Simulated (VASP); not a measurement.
Input:

```xyz
2
Lattice="0.0000 2.1710 2.1710 2.1710 0.0000 2.1710 2.1710 2.1710 0.0000" Properties=species:S:1:pos:R:3 pbc="T T T"
N      2.1710     2.1710     2.1710
W      0.0000     0.0000     0.0000
```

These are r2SCAN meta-GGA, VASP's PBE PAW potentials (set 64) (plane waves; VASP) values and carry that method's errors. Run with 520 eV cut-off, 16×16×16 Γ-centred mesh, tetrahedra with Blöchl corrections, potentials N W_sv.

**Question.** Give the energies of bands 6 to 12 at the high-symmetry points, in eV from the Fermi level.

**Answer.** 
```json
[
 {"band": "6", "Γ": "-4.37", "X": "-7.64", "U": "-8.68", "L": "-11.44", "W": "-8.40"},
 {"band": "7", "Γ": "-4.37", "X": "-6.43", "U": "-7.81", "L": "-8.58", "W": "-7.77"},
 {"band": "8", "Γ": "-4.37", "X": "-5.35", "U": "-7.09", "L": "-8.58", "W": "-7.77"},
 {"band": "9", "Γ": "-3.26", "X": "-5.35", "U": "-3.06", "L": "0.57", "W": "-1.01"},
 {"band": "10", "Γ": "-3.26", "X": "0.79", "U": "1.12", "L": "0.57", "W": "-1.01"},
 {"band": "11", "Γ": "-3.26", "X": "1.99", "U": "1.43", "L": "1.13", "W": "2.00"},
 {"band": "12", "Γ": "-1.14", "X": "1.99", "U": "3.55", "L": "3.94", "W": "3.01"}
]
```

It has no gap at this level: it comes out as a metal or semimetal.

The structure comes from a measured WN entry (Fm-3m) of the Crystallography Open Database, whose conditions weren't checked. It was relaxed first, which changed the volume by +16 %. The electron count is odd and the run is not spin-polarised, which forces a metal. VASP warned that the highest band is occupied, so more bands are needed.
